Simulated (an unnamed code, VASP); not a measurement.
# PbF2 in two plane-wave programs, part 2 of 2

Aim: how closely do two programs agree when they are given the same cell, functional and k mesh? The cell is generated by rule, not measured, and may not be a known phase. The cell is taken from a series of runs on this material, whose earlier steps may have relaxed, scaled, displaced or heated it; both programs get it as it stands.

VASP 6.6.1 and the unnamed code.

So far: The structure; VASP: relaxation of cell and atoms, PBEsol.

The structure was built from a prototype and need not be the compound's stable phase.

### Step 3. The unnamed code: relaxation of cell and atoms, PBEsol

Level of this step: the unnamed code beside VASP: Kohn-Sham DFT, plane waves, PBEsol (unnamed code).

The unnamed code runs on its default PAW (the set named soft_2) files.

The same cell, functional and mesh now go to the unnamed code, which takes its cutoff from its data sets.

input.yaml

```yaml
crystal:
  lattice:
    - [5.5979293845, 0.0, 0.0]
    - [0.0, 5.5979293845, 0.0]
    - [0.0, 0.0, 3.886267556]
  atoms:
    - { symbol: Pb, position: [0.0, 0.0, 0.0] }
    - { symbol: Pb, position: [0.5, 0.5, 0.5] }
    - { symbol: F, position: [0.3076833596, 0.3076833596, 0.0] }
    - { symbol: F, position: [0.6923166404, 0.6923166404, 0.0] }
    - { symbol: F, position: [0.8076833596, 0.1923166404, 0.5] }
    - { symbol: F, position: [0.1923166404, 0.8076833596, 0.5] }
kpoints:
  mp_grid: { grid: [4, 4, 6] }
hamiltonian:
  xc: pbesol
scf:
  occupations: { method: fixed }
output:
  forces: true
  stress: true
  eigenvalues: true
relax:
  adjacent_minimum: "off"
  f_tol: 0.001
  max_steps: 60
  cell: { stress_tol: 0.01 }
```

Command:

```
dft run input.yaml --threads 8 --pin off --max-ram 14336MiB --backend cpu --events-out ev --progress --plain --runs-dir out
```

Numbers of over 12 decimals in the logs are rounded to 6 here.

Output:

```text
Engine: dft, aarch64-unknown-linux-gnu
Pseudopotentials: kind: paw
Pseudopotential: Pb, paw, valence charge 14, recommended cutoff 420 eV (normal), Pb.paw
Pseudopotential: F, paw, valence charge 7, recommended cutoff 420 eV (normal), F.paw
Functional definition: PBEsol
  exchange = pbesol_x
  correlation = pbesol_c
Crystal: 6 atoms, lattice volume = 121.783 Å³
Basis set: ecut = 420 eV, 2401 PW (Γ), exchange–correlation on 80×80×54 points (8 copies of the dense FFT grid, shifted against one another)
Bands: 34, of which v1, the nominal top of the filled ones, is band 28 counted from 1 (27 counted from 0)
Symmetry: 16 space group operations
Space group: P42/mnm (ITA 136), of the structure as read, at distance tolerance 5.0e-5 Å
k-points: 24 of 96
Non-local potential: Pb, projectors of the file, l = 0: 2, l = 1: 2, l = 2: 2, l = 3: 2
Non-local potential: F, projectors of the file, l = 0: 2, l = 1: 2, l = 2: 1
PAW form: soft (Blöchl's): semilocal exchange-correlation on the pseudo side does not see the compensation charge
PAW frozen core: Pb, regenerated for the run's functional, and the local potential with it (the file was generated under x = pbe(κ = 0.804, μ = 0.219515), c = pbe(β = 0.066725))
PAW frozen core: F, regenerated for the run's functional, and the local potential with it (the file was generated under x = pbe(κ = 0.804, μ = 0.219515), c = pbe(β = 0.066725))
PAW one-centre angular grid: Pb, 590 points (default); XC on 64 Gauss nodes
PAW one-centre angular grid: F, 110 points (default); XC on 64 Gauss nodes
Initial density: superposition of atomic densities (neutral atoms: chi_scale 0, normalization atom), corrected by the library's trained network
Initial wavefunctions: pseudopotential atomic-orbital guess
Functional: x = pbesol(κ = 0.804, μ = 0.123457), c = pbesol(β = 0.046)
SCF iter   1: F=—  HF=-26714.058196 eV  |F-HF|=—  |Δ(HF+E_count)|=         —  Δρ=1.19e-2  dr2=1.14e-1  ethr=1.77e-3  ⟨swp⟩=5.0  Hψ=2852  notcnv=0  defer=92
preconditioner: auto → Resta (q_TF=auto, 2.397 Å⁻¹)  ε∞=3.5  [insulator: Δε(μ)=3.527 eV  Ē_g=15.774 eV  n_scr=30 (ndim 8)  ℏωp=25.2 eV  f_vac=0.218  ε∞_Penn≈3.5]
SCF iter   2: F=—  HF=-26714.032473 eV  |F-HF|=—  |Δ(HF+E_count)|=   2.57e-2  Δρ=3.54e-3  dr2=7.54e-3  ethr=2.04e-4  ⟨swp⟩=2.1  Hψ=1724  notcnv=0  defer=94
SCF iter   3: F=—  HF=-26714.030652 eV  |F-HF|=—  |Δ(HF+E_count)|=   1.82e-3  Δρ=6.57e-4  dr2=3.62e-4  ethr=1.35e-5  ⟨swp⟩=2.0  Hψ=1306  notcnv=0  defer=95
SCF iter   4: F=—  HF=-26714.030759 eV  |F-HF|=—  |Δ(HF+E_count)|=   1.07e-4  Δρ=1.14e-4  dr2=1.78e-5  ethr=6.47e-7  ⟨swp⟩=2.0  Hψ=1400  notcnv=0  defer=95
SCF iter   5: F=—  HF=-26714.030825 eV  |F-HF|=—  |Δ(HF+E_count)|=   6.67e-5  Δρ=2.36e-5  dr2=8.66e-7  ethr=3.17e-8  ⟨swp⟩=2.0  Hψ=1111  notcnv=0  defer=51
SCF iter   6: F=—  HF=-26714.030826 eV  |F-HF|=—  |Δ(HF+E_count)|=   7.02e-7  Δρ=8.37e-6  dr2=1.22e-7  ethr=1.79e-10  ⟨swp⟩=10.8  Hψ=4299  notcnv=0
SCF iter   7: F=-26714.030826 eV  HF=-26714.030826 eV  |F-HF|=1.33e-8  |Δ(HF+E_count)|=   2.74e-7  Δρ=2.02e-6  dr2=5.46e-9  ethr=1.79e-10  ⟨swp⟩=5.2  Hψ=3073  notcnv=0
SCF 1 converged in 7 iterations: F = -26714.030826 eV  dr2 = 5.46e-9
  greatest PAW one-centre occupation: 0.985 electrons in one spin orbital (limit 2), on the Pb atom at site 1 (counted from 0), in its partial waves of l = 2
relax step   1: F+E_penalty+E_count = -26714.03082617 eV  Δ(F+E_penalty+E_count) = +0.000e0 eV  max|allowed force component| = 7.096e-4 eV/Å  Δτ_max = 0.0000 Å  P = -0.017 GPa  Ω = 121.783 Å³  (7 SCF iters, dr2 threshold 1.00e-7 eV, accepted)
[...]
relax step   2: F+E_penalty+E_count = -26714.03100453 eV  Δ(F+E_penalty+E_count) = -1.784e-4 eV  max|allowed force component| = 3.973e-4 eV/Å  Δτ_max = 0.0003 Å  P = +0.010 GPa  Ω = 121.721 Å³  energy of the carried Pulay correction = +1.701e-4 eV  (5 SCF iters, dr2 threshold 2.01e-9 eV, accepted)
[...]
relax step   3: F+E_penalty+E_count = -26714.03096439 eV  Δ(F+E_penalty+E_count) = +4.014e-5 eV  max|allowed force component| = 5.322e-5 eV/Å  Δτ_max = 0.0001 Å  P = -0.002 GPa  Ω = 121.737 Å³  energy of the carried Pulay correction = +1.290e-4 eV  (5 SCF iters, dr2 threshold 8.42e-10 eV, accepted)
[...]
relax step   4: F+E_penalty+E_count = -26714.03082435 eV  Δ(F+E_penalty+E_count) = +1.400e-4 eV  max|allowed force component| = 4.624e-5 eV/Å  Δτ_max = 0.0000 Å  P = -0.004 GPa  Ω = 121.737 Å³  stress off target by 5.08e-3 GPa  SCF on the basis re-selected at this cell (its energy is not comparable with the rows above)  (6 SCF iters)
basis re-selected at this cell: Δ(F+E_penalty+E_count) = +1.400e-4 eV, ΔP = -0.002 GPa vs the last step (what re-selecting the basis moved, of the pressure what is left beyond the Pulay correction that the steps carried, after the strain that the cell walked since its last selection, with what the two solves' SCF thresholds leave and, on support functions, any second-order correction that the steps lacked; it is no m [...]
SCF converged after 6 iterations
Free energy (F): -26714.030824 eV
Harris-Foulkes:  -26714.030824 eV  (|F-HF|=0.00e0)
Internal energy: -26714.030824 eV  (E = F + TS)
E sigma→0 (E₀):  -26714.030824 eV
Fermi energy:    3.753023 eV
--- Per-component energies (eV) ---
  E_band       = -349.841216
  E_kinetic    = 1394.211754
  E_local      = -5115.197434  (includes V_loc(G=0)·N_el)
  E_nonlocal   = 999.885372
  E_hartree    = 1980.674266
  E_xc         = -753.409655
  E_vxc        = -671.313739  (∫ρ·V_xc dr)
  E_paw        = -21276.977512  (= ΣΔE_a)
  E_vpaw       = -918.783882  (= ΣTr[D̂ρ^β])
  E_aug_tail   = 0.008158  (compensation charges beyond the density's cutoff)
  E_ewald      = -3943.519778
  E_core_change = 0.294004  (= ΣΔE_core)
  E_smearing   = -0.000000  (= −TS)
  E_closure    = -0.000000  (closes the sum)
  Σ components = -26714.030824   (vs F -26714.030824, Δ=0.00e0)
--- Forces (eV/Å), atoms counted from 1 ---
  atom   1  Pb    -0.00000000    -0.00000000     0.00000000
  atom   2  Pb     0.00000000     0.00000000     0.00000000
  atom   3  F     -0.00004624    -0.00004624     0.00000000
  atom   4  F      0.00004624     0.00004624     0.00000000
  atom   5  F     -0.00004624     0.00004624     0.00000000
  atom   6  F      0.00004624    -0.00004624     0.00000000
  max |Σ_I F_I| component: 6.51e-19 eV/Å
--- Stress (GPa, compression-positive) ---
       -0.005076       0.000000       0.000000
        0.000000      -0.005076       0.000000
        0.000000       0.000000      -0.000900
  P = ⅓ Tr σ = -0.0037 GPa (-0.037 kbar)
--- Band table (eV; the first three rows and the last of 24) ---
  k-point 0: bands = [... 24 lower, 1.3158, 1.3158, 1.5627, 3.7050, 7.5030, 7.5030, 10.6994, 10.6994, ... 2 higher]
  k-point 1: bands = [... 24 lower, 1.3176, 1.4818, 1.5106, 3.7530, 7.9725, 7.9725, 9.8319, 10.6956, ... 2 higher]
  k-point 2: bands = [... 24 lower, 1.2742, 1.3666, 2.4597, 3.7042, 8.9481, 9.0046, 9.0046, 9.6719, ... 2 higher]
  k-point 23: bands = [... 24 lower, 1.3500, 1.3500, 2.9253, 2.9253, 9.1266, 9.1266, 9.3628, 9.3628, ... 2 higher]
--- Relaxed structure (3 steps of the walk, 3 accepted, 1 SCFs on fresh bases) ---
  F+E_penalty+E_count = -26714.03082435 eV   max|allowed force component| = 4.624e-5 eV/Å   (the final SCF, on the basis selected at the relaxed cell)
  cell:  # Å, volume = 121.7368 Å³
    - [5.595579, 0, 0.0]
    - [0, 5.595579, 0.0]
    - [0.0, 0.0, 3.888050]
  atoms:
    - { symbol: Pb, position: [0, 0, 0.0] }
    - { symbol: Pb, position: [0.5, 0.5, 0.5] }
    - { symbol: F, position: [0.307731, 0.307731, 0.0] }
    - { symbol: F, position: [0.692269, 0.692269, 0.0] }
    - { symbol: F, position: [0.807731, 0.192269, 0.5] }
    - { symbol: F, position: [0.192269, 0.807731, 0.5] }
```

Wall time 3.5 s (8 threads of Arm Neoverse V2, shared host).

Reading the cycles: dr2 is the Hartree energy of the density residual (eV), the measure of convergence; HF is the Harris–Foulkes estimate of the energy, which meets the free energy F at convergence.

### Step 4. Side by side

Known differences besides the potentials themselves: fixed occupations in the unnamed code, narrow Gaussian smearing in VASP; the cutoff is 420 eV in the unnamed code and 600 eV in VASP; the unnamed code makes its cores anew for this functional, VASP keeps those of its PBE data sets; the unnamed code adds a Pulay correction to the stress that steers its cell, VASP none. Total energies have different zeros and are not compared.

Compared:

```tsv
quantity	unnamed code	VASP	difference
volume (Å³)	121.74	121.32	+0.34 %
edge a after relaxation, in the typed setting (Å)	5.596	5.587	+0.15 %
edge c after relaxation, in the typed setting (Å)	3.888	3.887	+0.04 %
```

### Step 5. What came out

```
difference in volume (relaxation of cell and atoms, PBEsol) : 0.34 %
```

The difference in volume is 0.34 % (relaxation of cell and atoms, PBEsol), within the 1.2 % picked in this series as the mark of a large difference, as far as the stopping tolerances let one tell. 1 further pair of this series is not shown here. How closely two codes agree says nothing of how well the functional describes the real material.

[Lines on the potential files, build, host, timing and source positions are cut from VASP's logs without a mark.]

[Logs are printed without paths, hosts, clocks, repeated set-up lines and the standing remarks that a program may print on its own settings, such as how far it seeks lower states.]

[Hosts, paths, dates, database ids (printed as entryN), source tags and the programs' standing remarks are cut or masked in the printed files.]

[VASP runs that did not converge can be left out without a line of their own.]
